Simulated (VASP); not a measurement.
# Li3Os (Fm-3m) in VASP: single point with PBEsol

Aim: the single point of Li3Os with PBEsol.

All numbers are computed with VASP 6.6.1; they aren't measurements. Logs are shortened: lines on timing, memory, paths and dates and some standing lists are left out, and cuts for length are marked.

**1. The structure**

Symmetry: Fm-3m, No. 225, cubic system. Conventional cell: a = 6.665 Å, b = 6.665 Å, c = 6.665 Å, α = 90.00°, β = 90.00°, γ = 90.00°. Around Os (site symmetry m-3m) lie 8 Li at 2.89 Å. Around Li (site symmetry m-3m) lie 8 Li at 2.89 Å. Li (site symmetry -43m) has 4 Li at 2.89 Å and 4 Os at 2.89 Å as nearest neighbours.

The cell was built by a generator and needn't be a form met in nature.

**2. Single point, PBEsol**

INCAR

```
SYSTEM = Li3Os
PREC     = Accurate       ! precision mode
ENCUT    = 520            ! plane-wave cutoff, eV
EDIFF    = 1E-6           ! SCF threshold, eV
ISMEAR   = 0              ! smearing method
SIGMA    = 0.1            ! smearing width, eV
LREAL    = .FALSE.        ! projectors in reciprocal space
LASPH    = .TRUE.         ! aspherical terms in the spheres
NELM     = 100            ! most SCF steps
ALGO     = Fast           ! electronic algorithm
ISIF     = 2              ! what is computed and relaxed
LWAVE    = .FALSE.        ! write WAVECAR
LCHARG   = .TRUE.         ! write CHGCAR
GGA      = PS             ! functional
LELF     = .TRUE.         ! ELF
LVHAR    = .TRUE.       
NBANDS   = 16             ! bands
```

KPOINTS

```
regular mesh
0
G
  6 6 6
  0 0 0
```

POSCAR

```
Li3Os
1.0
   -3.3324619900      0.0000000000      3.3324619900
    0.0000000000      3.3324619900      3.3324619900
   -3.3324619900      3.3324619900      0.0000000000
Os Li
1 3
Direct
    0.0000000000      0.0000000000      0.0000000000
    0.5000000000      0.5000000000      0.5000000000
    0.7500000000      0.7500000000      0.7500000000
    0.2500000000      0.2500000000      0.2500000000
```

Potentials or basis: VASP PAW PBE potentials, release 64 (Os, Li_sv).

Started as:

```bash
$ cat potpaw_PBE.64/Os/POTCAR potpaw_PBE.64/Li_sv/POTCAR > POTCAR
$ mpirun -np 1 vasp_std > vasp.out
```

OUTCAR:

```text
SYSTEM = Li3Os
   PREC = Accurate
   ENCUT = 520
   EDIFF = 1E-6
   ISMEAR = 0
   LREAL = .FALSE.
   LASPH = .TRUE.
   NELM = 100
   ISIF = 2
   GGA = PS

 ion  position               nearest neighbor table
   1  0.000  0.000  0.000-   3 2.89   3 2.89   3 2.89   4 2.89   4 2.89   4 2.89   4 2.89   3 2.89

   2  0.500  0.500  0.500-
   3  0.750  0.750  0.750-   1 2.89   1 2.89   1 2.89   1 2.89
   4  0.250  0.250  0.250-   1 2.89   1 2.89   1 2.89   1 2.89

  LATTYP: Found a face centered cubic cell.
 ALAT       =     6.6649239800

  Lattice vectors:

 A1 = (  -3.3324619900,   0.0000000000,   3.3324619900)
 A2 = (   0.0000000000,   3.3324619900,   3.3324619900)
 A3 = (  -3.3324619900,   3.3324619900,   0.0000000000)

Analysis of symmetry for initial positions (statically):
=====================================================================
 Subroutine PRICEL returns:
 Original cell was already a primitive cell.

 Routine SETGRP: Setting up the symmetry group for a
 face centered cubic supercell.

 Subroutine GETGRP returns: Found 48 space group operations
 (whereof 48 operations were pure point group operations)
 out of a pool of 48 trial point group operations.

The static configuration has the point symmetry O_h .

Analysis of symmetry for dynamics (positions and initial velocities):
=====================================================================
 Subroutine PRICEL returns:
 Original cell was already a primitive cell.

 Routine SETGRP: Setting up the symmetry group for a
 face centered cubic supercell.

 Subroutine GETGRP returns: Found 48 space group operations
 (whereof 48 operations were pure point group operations)
 out of a pool of 48 trial point group operations.

The dynamic configuration has the point symmetry O_h .

 Subroutine INISYM returns: Found 48 space group operations
 (whereof 48 operations are pure point group operations),
 and found     1 'primitive' translations

----------------------------------------------------------------------------------------

                                     Primitive cell

  volume of cell :      74.0160

  direct lattice vectors                    reciprocal lattice vectors
    -3.332461990  0.000000000  3.332461990    -0.150039221 -0.150039221  0.150039221
     0.000000000  3.332461990  3.332461990     0.150039221  0.150039221  0.150039221
    -3.332461990  3.332461990  0.000000000    -0.150039221  0.150039221 -0.150039221

  length of vectors
     4.712812942  4.712812942  4.712812942     0.259875553  0.259875553  0.259875553

  position of ions in fractional coordinates (direct lattice)
     0.000000000  0.000000000  0.000000000
     0.500000000  0.500000000  0.500000000
     0.750000000  0.750000000  0.750000000
     0.250000000  0.250000000  0.250000000

  ion indices of the primitive-cell ions
   primitive index   ion index
                 1           1
                 2           2
                 3           3
                 4           4

----------------------------------------------------------------------------------------

 KPOINTS: regular mesh

Automatic generation of k-mesh.
 Grid dimensions read from file:
 generate k-points for:    6    6    6

 Generating k-lattice:

  Cartesian coordinates                     Fractional coordinates (reciprocal lattice)
    -0.025006537 -0.025006537  0.025006537     0.166666667  0.000000000  0.000000000
     0.025006537  0.025006537  0.025006537     0.000000000  0.166666667  0.000000000
    -0.025006537  0.025006537 -0.025006537     0.000000000  0.000000000  0.166666667

  Length of vectors
     0.043312592  0.043312592  0.043312592

  Shift w.r.t. Gamma in fractional coordinates (k-lattice)
     0.000000000  0.000000000  0.000000000

 Subroutine IBZKPT returns following result:
 ===========================================

 Found     16 irreducible k-points:

 Following reciprocal coordinates:
            Coordinates               Weight
  0.000000  0.000000  0.000000      1.000000
  0.166667  0.000000  0.000000      8.000000
  0.333333  0.000000  0.000000      8.000000
  0.500000  0.000000  0.000000      4.000000
  0.166667  0.166667  0.000000      6.000000
  0.333333  0.166667  0.000000     24.000000
[... 8 lines left out ...]
 -0.333333  0.333333  0.166667     24.000000
 -0.333333  0.500000  0.166667     12.000000
   k-points           NKPTS =     16   k-points in BZ     NKDIM =     16   number of bands    NBANDS=     16
   number of dos      NEDOS =    301   number of ions     NIONS =      4
   total plane-waves  NPLWV =  46656
   dimension x,y,z NGX =    36 NGY =   36 NGZ =   36
   dimension x,y,z NGXF=    72 NGYF=   72 NGZF=   72
   ions per type =               1   3
   NGX,Y,Z   is equivalent  to a cutoff of  12.70, 12.70, 12.70 a.u.
   NGXF,Y,Z  is equivalent  to a cutoff of  25.40, 25.40, 25.40 a.u.
 SYSTEM =  Li3Os
   PREC   = accura    normal or accurate (medium, high low for compatibility)
   ISTART =      0    job   : 0-new  1-cont  2-samecut
   ICHARG =      2    charge: 1-file 2-atom 10-const
   ISPIN  =      1    spin polarized calculation?
   LNONCOLLINEAR =      F non collinear calculations
   LSORBIT =      F    spin-orbit coupling
   LASPH  =      T    aspherical Exc in radial PAW
   ENCUT  =  520.0 eV  38.22 Ry    6.18 a.u.   8.76  8.76  8.76*2*pi/ulx,y,z
   NELM   =    100;   NELMIN=  2; NELMDL= -5     # of ELM steps
   EDIFF  = 0.1E-05   stopping-criterion for ELM
   LREAL  =      F    real-space projection
   EDIFFG = 0.1E-04   stopping-criterion for IOM
   NSW    =      0    number of steps for IOM
   IBRION =     -1    ionic relax: 0-MD 1-quasi-New 2-CG
   NFREE  =      0    steps in history (QN), initial steepest desc. (CG)
   ISIF   =      2    stress and relaxation
   ISYM   =      2    0-nonsym 1-usesym 2-fastsym
   POTIM  = 0.5000    time-step for ionic-motion
   TEBEG  =    0.0;   TEEND  =   0.0 temperature during run
   PSTRESS=    0.0 pullay stress
   NELECT =      17.0000    total number of electrons
   NUPDOWN=      -1.0000    fix difference up-down
   EMIN   =  10.00;   EMAX   =-10.00  energy-range for DOS
   EFERMI =   0.00;   METHOD = LEGACY
   ISMEAR =     0;   SIGMA  =   0.10  broadening in eV -4-tet -1-fermi 0-gaus
   EFERMI_NEDOS =   21; number of points for ismear=-14 and -15
   IALGO  =     68    algorithm
   IMIX   =      4    mixing-type and parameters
     AMIX     =   0.40;   BMIX     =  1.00
     AMIX_MAG =   1.60;   BMIX_MAG =  1.00
  volume/ion in A,a.u.               =      18.50       124.87
  Fermi-wavevector in a.u.,A,eV,Ry     =   1.002573  1.894588 13.675927  1.005152
  Thomas-Fermi vector in A             =   2.135069
   LORBIT       =      0    0 simple, 1 ext, 2 COOP (PROOUT), +10 PAW based schemes
   GGA     = PS    functional components
   LHFCALC =     F    Hartree Fock is set to
   AEXX    =    0.0000 exact exchange contribution
   IVDW    =     0    specifies the selected vdW correction
   LEPSILON=     F    determine dielectric tensor
   LRPA    =     F    only Hartree local field effects (RPA)
 non-spin polarized calculation
 RMM-DIIS sequential band-by-band and
 Gauss-broadening in eV      SIGMA  =   0.10
  energy-cutoff  :      520.00
  volume of cell :       74.02
 maximum number of plane-waves:      2012
   NGX = 17   NGY = 17   NGZ = 17

 number of electron      17.0000032 magnetization

 Free energy of the ion-electron system (eV)
  ---------------------------------------------------
  ext. energy  EPLUGINS =         0.00000000
  ---------------------------------------------------
  free energy    TOTEN  =       -14.36807680 eV

  energy without entropy =      -14.30579070  energy(sigma->0) =      -14.33693375

 E-fermi :   1.0693     XC(G=0):  -8.6385

 val. band max:        1.0574945572   @ k =   0.5000   0.3333   0.1667
 cond. band min:       1.0778264797   @ k =  -0.3333   0.3333   0.1667
 fundamental gap:      0.0203319225
 Fermi energy:         1.0692546759

 k-point     1 :       0.0000    0.0000    0.0000
  band No.  band energies     occupation
      1     -44.1237      2.00000
      2     -43.4081      2.00000
      3     -43.4007      2.00000
      4      -3.2071      2.00000
      5       0.2313      2.00000
      6       0.2313      2.00000
[... 8 lines left out ...]
     15       8.2224      0.00000
     16       8.2225      0.00000

 k-point     2 :       0.1667    0.0000    0.0000
  band No.  band energies     occupation
      1     -44.1236      2.00000
      2     -43.4075      2.00000
      3     -43.4013      2.00000
      4      -2.9701      2.00000
      5       0.1952      2.00000
      6       0.2984      2.00000
[... 8 lines left out ...]
     15       7.8600      0.00000
     16       8.9188      0.00000

 k-point     3 :       0.3333    0.0000    0.0000
  band No.  band energies     occupation
      1     -44.1235      2.00000
      2     -43.4063      2.00000
      3     -43.4027      2.00000
      4      -2.3328      2.00000
      5       0.1270      2.00000
      6       0.2914      2.00000
[... 8 lines left out ...]
     15       8.2297      0.00000
     16       8.7971      0.00000

 k-point     4 :       0.5000    0.0000    0.0000
  band No.  band energies     occupation
      1     -44.1234      2.00000
      2     -43.4046      2.00000
      3     -43.4044      2.00000
      4      -1.8214      2.00000
      5       0.0936      2.00000
      6       0.2311      2.00000
[... 8 lines left out ...]
     15       8.5031      0.00000
     16       8.6852      0.00000
[... 172 lines left out ...]
 k-point    14 :       0.5000    0.3333    0.1667
  band No.  band energies     occupation
      1     -44.1234      2.00000
      2     -43.4057      2.00000
      3     -43.4033      2.00000
      4      -1.7600      2.00000
      5       0.0606      2.00000
      6       0.2082      2.00000
[... 8 lines left out ...]
     15       8.6154      0.00000
     16       9.8905      0.00000

 k-point    15 :      -0.3333    0.3333    0.1667
  band No.  band energies     occupation
      1     -44.1233      2.00000
      2     -43.4045      2.00000
      3     -43.4044      2.00000
      4      -1.2016      2.00000
      5      -0.1840      2.00000
      6       0.3087      2.00000
[... 8 lines left out ...]
     15       9.1990      0.00000
     16      10.1878      0.00000

 k-point    16 :      -0.3333    0.5000    0.1667
  band No.  band energies     occupation
      1     -44.1233      2.00000
      2     -43.4051      2.00000
      3     -43.4040      2.00000
      4      -1.0467      2.00000
      5       0.0652      2.00000
      6       0.2298      2.00000
[... 8 lines left out ...]
     15       9.9214      0.00000
     16       9.9868      0.00000

------------------------ aborting loop because EDIFF is reached ----------------------------------------

  FORCE on cell =-STRESS in cart. coord.  units (eV):
  Direction    XX          YY          ZZ          XY          YZ          ZX
  --------------------------------------------------------------------------------------
  -------------------------------------------------------------------------------------
  Total       -4.3019060     -4.3019060     -4.3019060      0.0000000      0.0000000      0.0000000
  in kB      -93.1206264    -93.1206264    -93.1206264      0.0000000      0.0000000      0.0000000
  external PRESSURE =     -93.1206264 kB  Pullay stress =       0.0000000 kB

 VOLUME and BASIS-vectors are now :
 -----------------------------------------------------------------------------
  energy-cutoff  :      520.00
  volume of cell :       74.02
      direct lattice vectors                 reciprocal lattice vectors
    -3.332461990  0.000000000  3.332461990    -0.150039221 -0.150039221  0.150039221
     0.000000000  3.332461990  3.332461990     0.150039221  0.150039221  0.150039221
    -3.332461990  3.332461990  0.000000000    -0.150039221  0.150039221 -0.150039221

 POSITION                                       TOTAL-FORCE (eV/Angst)
 -----------------------------------------------------------------------------------
      0.00000      0.00000      0.00000        -0.000000      0.000000     -0.000000
     -3.33246      3.33246      3.33246        -0.000000      0.000000     -0.000000
     -4.99869      4.99869      4.99869        -0.000000     -0.000000      0.000000
     -1.66623      1.66623      1.66623         0.000000     -0.000000      0.000000
 -----------------------------------------------------------------------------------
    total drift:                               -0.000000      0.000000      0.000000

  FREE ENERGIE OF THE ION-ELECTRON SYSTEM (eV)
  ---------------------------------------------------
  free  energy   TOTEN  =       -14.3680768048 eV

  energy  without entropy=      -14.3057907036  energy(sigma->0) =      -14.33693375
```

It took 36 s on 1 thread of Intel Xeon 6975P-C (Granite Rapids), shared host; peak memory 0.2 GiB.

What came out:

- Free energy: -14.3681 eV
- Band gap on the k mesh: none (metal or under the smearing width)

Caveat: the cutoff is under 1.25 times the usual one of these potentials, so pressure, stress and relaxed cells hold a basis-set (Pulay) error; the PAW data sets were made with another functional, which shifts forces and pressure a little. The run has no spin-orbit coupling, so splittings on Os are missing.
